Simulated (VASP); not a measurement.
```
CELL_PARAMETERS angstrom
      5.04694     0.00000     0.00000
      0.00000     5.32482     0.00000
      0.00000     0.00000    24.19504
ATOMIC_POSITIONS crystal
  Si 0.01732 0.90153 0.65662
  Si 0.51732 0.59847 0.65662
  Si 0.99995 0.41784 0.59707
  Si 0.49995 0.08216 0.59707
  Si 0.00157 0.91486 0.53187
  Si 0.50157 0.58514 0.53187
  Si 0.00157 0.41486 0.46813
  Si 0.50157 0.08514 0.46813
  Si 0.99995 0.91784 0.40293
  Si 0.49995 0.58216 0.40293
  Si 0.01732 0.40153 0.34338
  Si 0.51732 0.09847 0.34338
  C  0.35865 0.91142 0.65876
  C  0.85865 0.58858 0.65876
  C  0.37240 0.41209 0.59600
  C  0.87240 0.08791 0.59600
  C  0.37511 0.91599 0.53124
  C  0.87511 0.58401 0.53124
  C  0.37511 0.41599 0.46876
  C  0.87511 0.08401 0.46876
  C  0.37240 0.91209 0.40400
  C  0.87240 0.58791 0.40400
  C  0.35865 0.41142 0.34124
  C  0.85865 0.08858 0.34124
```

Method: r2SCAN meta-GGA, VASP's PBE PAW potentials (set 64) (plane waves; VASP). Run with PREC = Normal, LREAL = Auto, EDIFF = 1E-5, 450 eV cut-off, 4×4×1 Γ-centred mesh, Gaussian smearing of 0.050 eV, potentials Si C.

Q: The ions are relaxed. What does this cell relax into?

A: 
```
CELL_PARAMETERS angstrom
      5.04694     0.00000     0.00000
      0.00000     5.32482     0.00000
      0.00000     0.00000    24.19504
ATOMIC_POSITIONS crystal
  Si 0.01798 0.88430 0.65004
  Si 0.51798 0.61570 0.65004
  Si 0.99740 0.41554 0.59740
  Si 0.49740 0.08446 0.59740
  Si 0.00073 0.91569 0.53143
  Si 0.50073 0.58431 0.53143
  Si 0.00073 0.41569 0.46857
  Si 0.50073 0.08431 0.46857
  Si 0.99740 0.91554 0.40260
  Si 0.49740 0.58446 0.40260
  Si 0.01798 0.38430 0.34996
  Si 0.51798 0.11570 0.34996
  C  0.36088 0.91287 0.65726
  C  0.86088 0.58713 0.65726
  C  0.37144 0.41382 0.59608
  C  0.87144 0.08618 0.59608
  C  0.37656 0.91828 0.53181
  C  0.87656 0.58172 0.53181
  C  0.37656 0.41828 0.46819
  C  0.87656 0.08172 0.46819
  C  0.37144 0.91382 0.40392
  C  0.87144 0.58618 0.40392
  C  0.36088 0.41287 0.34274
  C  0.86088 0.08713 0.34274
```

Q: How much energy does the relaxation gain?

A: The energy (σ→0) changes by -29.0 meV/atom, in 19 ionic steps.

The cell is a thin slab with vacuum, built from SiC (wurtzite, the rare 2H polytype): (110) face.
